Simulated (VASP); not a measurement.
# Zn3Cd5Te8 (R3m) in VASP: single point with PBEsol

Aim: the single point of Zn3Cd5Te8 with PBEsol.

Everything below comes from runs of VASP 6.6.1. Logs are shortened: lines on timing, memory, paths and dates and some standing lists are left out, and cuts for length are marked.

### Step 1. The cell of the first run

It takes space group R3m (No. 160, trigonal). The conventional cell has a = 8.945 Å, b = 8.945 Å, c = 21.985 Å, α = 90.00°, β = 90.00°, γ = 120.00°. Within 3.6 Å of Te (site symmetry 3m) lie 3 Zn at 2.70 Å and 1 Cd at 2.82 Å. Within 3.5 Å of Te (site symmetry m) lie 2 Zn at 2.67 Å and 2 Cd at 2.80 to 2.81 Å. Te (site symmetry m) has 1 Zn at 2.64 Å and 3 Cd at 2.78 to 2.79 Å within 3.5 Å. Within 3.6 Å of Te (site symmetry 3m) lie 4 Cd at 2.77 Å. Cd (site symmetry m) has 4 Te at 2.77 to 2.80 Å within 3.6 Å. Cd (site symmetry 3m) has 4 Te at 2.79 to 2.82 Å within 3.7 Å. Within 3.7 Å of Cd (site symmetry 3m) lie 4 Te at 2.77 to 2.81 Å. Within 3.5 Å of Zn (site symmetry m) lie 4 Te at 2.64 to 2.70 Å.

### Step 2. Single point, PBEsol

The input, INCAR:

```
SYSTEM = Zn3Cd5Te8
  PREC = Accurate
  ENCUT = 520
  EDIFF = 1E-6
  ISMEAR = -1
  SIGMA = 0.02
  LREAL = Auto
  LASPH = .TRUE.
  NELM = 100
  ALGO = Normal
  ISIF = 2
  LWAVE = .FALSE.
  LCHARG = .FALSE.
  GGA = PS
  NBANDS = 86
```

The input, KPOINTS:

```
Automatic mesh
0
G
  4 4 4
  0 0 0
```

The input, POSCAR:

```
Zn3Cd5Te8
1.0
   -0.0142572862      6.3392500362      6.3392500362
    6.3249927499      0.0000000000      6.3249927499
    6.3249927499      6.3249927499      0.0000000000
Te Cd Zn
8 5 3
Direct
    0.3889108483      0.3703630506      0.3703630506
    0.3846776278      0.3848875075      0.8652174324
    0.3846776278      0.8652174324      0.3848875075
    0.3846776278      0.8652174324      0.8652174324
    0.8588897346      0.3805078357      0.3805078357
    0.8588897346      0.3805078357      0.8800945940
    0.8588897346      0.8800945940      0.3805078357
    0.8745062027      0.8751645991      0.8751645991
    0.0031495097      0.0000625007      0.0000625007
    0.0031495097      0.0000625007      0.4967254889
    0.0031495097      0.4967254889      0.0000625007
    1.0041775254      0.4986074915      0.4986074915
    0.4962434932      0.0012521689      0.0012521689
    0.4986704381      1.0009907862      0.5001693879
    0.4986704381      0.5001693879      1.0009907862
    0.4986704381      0.5001693879      0.5001693879
```

Potentials or basis: VASP PAW PBE potentials, release 64 (Te, Cd, Zn).

On the command line:

```console
$ cat potpaw_PBE.64/Te/POTCAR potpaw_PBE.64/Cd/POTCAR potpaw_PBE.64/Zn/POTCAR > POTCAR
$ mpirun -np 1 vasp_std > vasp.out
```

OUTCAR:

```text
SYSTEM = Zn3Cd5Te8
   PREC = Accurate
   ENCUT = 520
   EDIFF = 1E-6
   ISMEAR = -1
   LREAL = Auto
   LASPH = .TRUE.
   NELM = 100
   ISIF = 2
   GGA = PS

 ion  position               nearest neighbor table
   1  0.389  0.370  0.370-  14 2.70  15 2.70  16 2.70  12 2.82
   2  0.385  0.385  0.865-  16 2.67  15 2.67  11 2.80  13 2.81
   3  0.385  0.865  0.385-  16 2.67  14 2.67  10 2.80  13 2.81
   4  0.385  0.865  0.865-  14 2.67  15 2.67   9 2.80  13 2.81
   5  0.859  0.381  0.381-  16 2.64  11 2.78  10 2.78  12 2.79
   6  0.859  0.381  0.880-  15 2.64   9 2.78  11 2.78  12 2.79
[... 8 lines left out ...]
  15  0.499  0.500  0.001-   6 2.64   4 2.67   2 2.67   1 2.70
  16  0.499  0.500  0.500-   5 2.64   3 2.67   2 2.67   1 2.70

  LATTYP: Found a trigonal (rhomboedric) cell.
 ALAT       =     8.9650647132
 COS(alpha) =     0.5022477791

  Lattice vectors:

 A1 = (  -6.3392500361,   6.3392500362,   0.0142572863)
 A2 = (  -6.3392500361,   0.0142572863,   6.3392500362)
 A3 = (  -0.0142572862,   6.3392500362,   6.3392500362)

Analysis of symmetry for initial positions (statically):
=====================================================================
 Subroutine PRICEL returns:
 Original cell was already a primitive cell.

 Routine SETGRP: Setting up the symmetry group for a
 trigonal (rhombohedral) supercell.

 Subroutine GETGRP returns: Found  6 space group operations
 (whereof  2 operations were pure point group operations)
 out of a pool of 12 trial point group operations.

The static configuration has the point symmetry C_1h.
 The point group associated with its full space group is C_3v.

Analysis of symmetry for dynamics (positions and initial velocities):
=====================================================================
 Subroutine PRICEL returns:
 Original cell was already a primitive cell.

 Routine SETGRP: Setting up the symmetry group for a
 trigonal (rhombohedral) supercell.

 Subroutine GETGRP returns: Found  6 space group operations
 (whereof  2 operations were pure point group operations)
 out of a pool of 12 trial point group operations.

The dynamic configuration has the point symmetry C_1h.
 The point group associated with its full space group is C_3v.

 Subroutine INISYM returns: Found  6 space group operations
 (whereof  2 operations are pure point group operations),
 and found     1 'primitive' translations

----------------------------------------------------------------------------------------

                                     Primitive cell
[... 113 lines left out ...]
   ISIF   =      2    stress and relaxation
   ISYM   =      2    0-nonsym 1-usesym 2-fastsym
   POTIM  = 0.5000    time-step for ionic-motion
   TEBEG  =    0.0;   TEEND  =   0.0 temperature during run
   PSTRESS=    0.0 pullay stress
   NELECT =     144.0000    total number of electrons
   NUPDOWN=      -1.0000    fix difference up-down
   EMIN   =  10.00;   EMAX   =-10.00  energy-range for DOS
   EFERMI =   0.00;   METHOD = LEGACY
   ISMEAR =    -1;   SIGMA  =   0.02  broadening in eV -4-tet -1-fermi 0-gaus
   EFERMI_NEDOS =   21; number of points for ismear=-14 and -15
   IALGO  =     38    algorithm
   IMIX   =      4    mixing-type and parameters
     AMIX     =   0.40;   BMIX     =  1.00
     AMIX_MAG =   1.60;   BMIX_MAG =  1.00
  volume/ion in A,a.u.               =      31.74       214.17
  Fermi-wavevector in a.u.,A,eV,Ry     =   1.075566  2.032525 15.739788  1.156842
  Thomas-Fermi vector in A             =   2.211426
   LORBIT       =      0    0 simple, 1 ext, 2 COOP (PROOUT), +10 PAW based schemes
   GGA     = PS    functional components
   LHFCALC =     F    Hartree Fock is set to
   AEXX    =    0.0000 exact exchange contribution
   IVDW    =     0    specifies the selected vdW correction
   LEPSILON=     F    determine dielectric tensor
   LRPA    =     F    only Hartree local field effects (RPA)
 non-spin polarized calculation
  energy-cutoff  :      520.00
  volume of cell :      507.78
 maximum number of plane-waves:     13692
 NGX is ok and might be reduce to    70
   NGX = 33   NGY = 33   NGZ = 33

 number of electron     144.0000033 magnetization

 Free energy of the ion-electron system (eV)
  ---------------------------------------------------
  ext. energy  EPLUGINS =         0.00000000
  ---------------------------------------------------
  free energy    TOTEN  =       -44.94545670 eV

  energy without entropy =      -44.94545670  energy(sigma->0) =      -44.94545670

 E-fermi :   2.9441     XC(G=0):  -8.9315

 val. band max:        2.5887015640   @ k =   0.0000   0.0000   0.0000
 cond. band min:       3.2853863498   @ k =   0.0000   0.0000   0.0000
 fundamental gap:      0.6966847858
 Fermi energy:         2.9440576370

 k-point     1 :       0.0000    0.0000    0.0000
  band No.  band energies     occupation
      1      -8.9115      2.00000
      2      -8.3455      2.00000
      3      -8.3455      2.00000
      4      -8.3119      2.00000
      5      -8.2806      2.00000
      6      -8.1323      2.00000
[... 1120 lines left out ...]
     83       6.5450      0.00000
     84       6.6426      0.00000
 [bands above 84 left out]

------------------------ aborting loop because EDIFF is reached ----------------------------------------

  FORCE on cell =-STRESS in cart. coord.  units (eV):
  Direction    XX          YY          ZZ          XY          YZ          ZX
  --------------------------------------------------------------------------------------
  -------------------------------------------------------------------------------------
  Total        0.5058517      0.5058517      0.5058517     -0.0091360      0.0091360     -0.0091360
  in kB        1.5960914      1.5960914      1.5960914     -0.0288264      0.0288264     -0.0288264
  external PRESSURE =       1.5960914 kB  Pullay stress =       0.0000000 kB

 VOLUME and BASIS-vectors are now :
 -----------------------------------------------------------------------------
  energy-cutoff  :      520.00
  volume of cell :      507.78
      direct lattice vectors                 reciprocal lattice vectors
    -0.014257286  6.339250036  6.339250036    -0.078785088  0.078785088  0.078785088
     6.324992750  0.000000000  6.324992750     0.078962679 -0.078962679  0.079140269
     6.324992750  6.324992750  0.000000000     0.078962679  0.079140269 -0.078962679

 POSITION                                       TOTAL-FORCE (eV/Angst)
 -----------------------------------------------------------------------------------
      4.67954      4.80795      4.80795        -0.001178      0.001178      0.001178
      7.90142      7.91106      4.87298         0.000816     -0.000816      0.014529
      7.90142      4.87298      7.91106         0.000816      0.014529     -0.000816
     10.93950      7.91106      7.91106        -0.014529     -0.000816     -0.000816
      4.80117      7.85143      7.85143         0.005590     -0.003335     -0.003335
      7.96106     11.01131      7.85143         0.003335     -0.005590     -0.003335
[... 8 lines left out ...]
      3.16272      3.16746      6.32476         0.004373      0.003147     -0.004373
      6.32003      6.32476      6.32476        -0.003147     -0.004373     -0.004373
 -----------------------------------------------------------------------------------
    total drift:                               -0.000574      0.000574      0.000575

  FREE ENERGIE OF THE ION-ELECTRON SYSTEM (eV)
  ---------------------------------------------------
  free  energy   TOTEN  =       -44.9454567030 eV

  energy  without entropy=      -44.9454567021  energy(sigma->0) =      -44.94545670
```

OSZICAR:

```text
N       E                     dE             d eps       ncg     rms          rms(c)
DAV:   1     0.108352683319E+04    0.10835E+04   -0.62168E+04  2236   0.157E+03
DAV:   2     0.654598177763E+02   -0.10181E+04   -0.97448E+03  2332   0.383E+02
DAV:   3    -0.427805768667E+02   -0.10824E+03   -0.10647E+03  2574   0.126E+02
DAV:   4    -0.467651074602E+02   -0.39845E+01   -0.39651E+01  2478   0.225E+01
DAV:   5    -0.468675436264E+02   -0.10244E+00   -0.10237E+00  2610   0.347E+00    0.147E+01
DAV:   6    -0.450379866677E+02    0.18296E+01   -0.53996E+00  2794   0.208E+01    0.119E+01
DAV:   7    -0.449576257898E+02    0.80361E-01   -0.20603E+00  2532   0.552E+00    0.518E+00
DAV:   8    -0.449467107899E+02    0.10915E-01   -0.12134E-01  2444   0.211E+00    0.159E+00
DAV:   9    -0.449455050812E+02    0.12057E-02   -0.88325E-03  2474   0.479E-01    0.719E-01
DAV:  10    -0.449453125379E+02    0.19254E-03   -0.34785E-03  2424   0.192E-01    0.194E-01
DAV:  11    -0.449454470199E+02   -0.13448E-03   -0.53904E-04  2528   0.888E-02    0.688E-02
DAV:  12    -0.449454419254E+02    0.50945E-05   -0.64122E-05  2500   0.334E-02    0.278E-02
DAV:  13    -0.449454540135E+02   -0.12088E-04   -0.16799E-05  2380   0.147E-02    0.103E-02
DAV:  14    -0.449454562148E+02   -0.22014E-05   -0.34552E-06  1748   0.726E-03    0.223E-03
DAV:  15    -0.449454567030E+02   -0.48820E-06   -0.23042E-07  1348   0.201E-03
   1 F= -.44945457E+02 E0= -.44945457E+02  d E =-.899055E-09
```

Run time: 17 min. Hardware: 1 thread of Intel Xeon Platinum 8259CL at 2.50GHz (Skylake/Cascade Lake), shared host; peak memory 0.9 GiB.

What came out:

- Free energy: -44.9455 eV
- Pressure: 0.2 GPa
- Largest force: 0.015 eV/Å
- Band gap on the k mesh: 0.70 eV

Forces on the atoms (eV/Å):
```
Te  -0.001  0.001  0.001
Te   0.001 -0.001  0.015
Te   0.001  0.015 -0.001
Te  -0.015 -0.001 -0.001
Te   0.006 -0.003 -0.003
Te   0.003 -0.006 -0.003
Te   0.003 -0.003 -0.006
Te   0.002 -0.002 -0.002
Cd   0.001  0.002  0.002
Cd  -0.002 -0.001  0.002
Cd  -0.002  0.002 -0.001
Cd  -0.005  0.005  0.005
Cd   0.003 -0.003 -0.003
Zn   0.004 -0.004  0.003
Zn   0.004  0.003 -0.004
Zn  -0.003 -0.004 -0.004
```

Caveat: semilocal functionals underestimate gaps, and a narrow one can read as zero; the PAW data sets were made with another functional, which shifts forces and pressure a little; spin-orbit coupling is left out, which moves the levels of the heavy elements.
